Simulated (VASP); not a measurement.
Computed with PBE GGA, VASP's PBE PAW potentials (set 64) (plane waves; VASP 6.6.1).

VASP ran on this input.

**KPOINTS**
```
k-points along high-symmetry lines
10
Line-mode
Reciprocal
  0.000000   0.000000   0.000000 ! GAMMA
 -0.000000   0.500000   0.000000 ! M

 -0.000000   0.500000   0.000000 ! M
 -0.333333   0.666667   0.000000 ! K

 -0.333333   0.666667   0.000000 ! K
  0.000000   0.000000   0.000000 ! GAMMA

  0.000000   0.000000   0.000000 ! GAMMA
  0.000000   0.000000   0.500000 ! A

  0.000000   0.000000   0.500000 ! A
 -0.000000   0.500000   0.500000 ! L

 -0.000000   0.500000   0.500000 ! L
 -0.333333   0.666667   0.500000 ! H

 -0.333333   0.666667   0.500000 ! H
  0.000000   0.000000   0.500000 ! A

 -0.000000   0.500000   0.500000 ! L
 -0.000000   0.500000   0.000000 ! M

 -0.333333   0.666667   0.500000 ! H
 -0.333333   0.666667   0.000000 ! K
```

INCAR:
```
PREC = Accurate
GGA = PE
ENCUT = 520   ! plane-wave cut-off (eV)
LORBIT = 11
EDIFF = 1E-7   ! SCF stop (eV)
ISMEAR = 0
SIGMA = 0.05   ! width (eV)
ALGO = Normal   ! blocked Davidson
NELM = 100   ! most electronic steps
SYSTEM = Zn
LMAXMIX = 4   ! l cut-off of mixed one-centre charges
ICHARG = 11   ! fixed density
LWAVE = .False.
LCHARG = .False.
LREAL = .False.   ! projection in real space or not
LASPH = .True.
```

File POSCAR:
```
Zn
1
    1.3390041547    -2.3192236620     0.0000000000
    1.3390041547     2.3192236620    -0.0000000000
    0.0000000000    -0.0000000000     4.8665271004
Zn
2
Direct
  0.3333330000   0.6666670000   0.2500000000
  0.6666670000   0.3333330000   0.7500000000
```

POTCAR, in this order: Zn (PBE.64 set). Program: vasp_std. Read from the step before: CHGCAR.

Output

File OSZICAR:
```
       N       E                     dE             d eps       ncg     rms          rms(c)
DAV:   1     0.975038395755E+02    0.97504E+02   -0.13036E+04  2888   0.239E+03
DAV:   2     0.165024820680E+01   -0.95854E+02   -0.94112E+02  2912   0.303E+02
DAV:   3    -0.113548307703E+01   -0.27857E+01   -0.27780E+01  3560   0.626E+01
DAV:   4    -0.114376931217E+01   -0.82862E-02   -0.82857E-02  3512   0.344E+00
DAV:   5    -0.114378204755E+01   -0.12735E-04   -0.12735E-04  3376   0.111E-01
DAV:   6    -0.114378208893E+01   -0.41387E-07   -0.41351E-07  3568   0.590E-03
   1 F= -.11437821E+01 E0= -.11416025E+01  d E =-.435923E-02
```

File OUTCAR:
```
 val. band max:        3.2126049578   @ k =   0.0000   0.5000   0.5000

 cond. band min:       3.2329188553   @ k =  -0.0370   0.5185   0.5000



 k-point     1 :       0.0000    0.0000    0.0000
  band No.  band energies     occupation
      1      -7.2875      2.00000
      2      -5.4330      2.00000
      3      -4.7384      2.00000
      4      -4.5280      2.00000
      5      -4.5280      2.00000
      6      -4.4721      2.00000
      7      -4.4721      2.00000
      8      -4.1793      2.00000
      9      -4.1793      2.00000
     10      -3.9464      2.00000
     11      -3.9464      2.00000
     12      -0.4096      2.00000
     13       0.3711      2.00000
     14      17.5642      0.00000
     15      20.2280      0.00000
     16      20.2295      0.00000

 k-point     2 :       0.0000    0.0556    0.0000
  band No.  band energies     occupation
      1      -7.1970      2.00000
      2      -5.3951      2.00000
      3      -4.7303      2.00000
      4      -4.5359      2.00000
      5      -4.5070      2.00000
      6      -4.4816      2.00000
      7      -4.4523      2.00000
      8      -4.1975      2.00000
      9      -4.1881      2.00000
     10      -3.9978      2.00000
     11      -3.9449      2.00000
     12      -0.2644      2.00000
     13       0.4195      2.00000
     14      17.6596      0.00000
     15      18.5400      0.00000
     16      19.3471      0.00000

 k-point     3 :       0.0000    0.1111    0.0000
  band No.  band energies     occupation
      1      -6.9288      2.00000
      2      -5.2916      2.00000
      3      -4.7139      2.00000
      4      -4.5520      2.00000
      5      -4.5001      2.00000
      6      -4.4457      2.00000
      7      -4.3946      2.00000
      8      -4.2638      2.00000
      9      -4.2123      2.00000
     10      -4.1134      2.00000
     11      -3.9415      2.00000
     12       0.1452      2.00000
     13       0.5708      2.00000
     14      15.9438      0.00000
...
```

The density is held fixed in this step, so its total energy and stress have no physical meaning.

The crystal is Zn in the hcp structure. It was relaxed first. It is a metal: the "val. band max" and "cond. band min" lines only give the levels on either side of this run's Fermi level, not the edges of a gap. That Fermi level comes from filling the k-points of the path alone. The crystal's own must be taken from the self-consistent run on a regular mesh.
